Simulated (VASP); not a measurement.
A 63-atom supercell of MgO (rock salt) holds Li on the Mg site with a neighbouring O vacancy in charge state +0. It is relaxed twice, with the total moment held at 1 and at 3 μB. The numbers are results of PBE GGA, VASP's PBE PAW potentials (set 64) (plane waves; VASP), not measurements. Numerical set-up: PREC = Normal, LREAL = Auto, ISYM = 0, EDIFF = 1E-5, 400 eV cut-off, 1×1×1 Γ-centred mesh, Gaussian smearing of 0.050 eV, potentials Mg O Li.

The supercell is sampled at Γ alone, which is coarse: total energies, pressure and levels can be off, energies of defects by several tenths of an eV.

**Question.** Which spin state lies lower, and by how much?

**Answer.** The state with 1 μB lies lower, by 4.98 eV.

The cell is a supercell with a defect, built from MgO (rock salt).
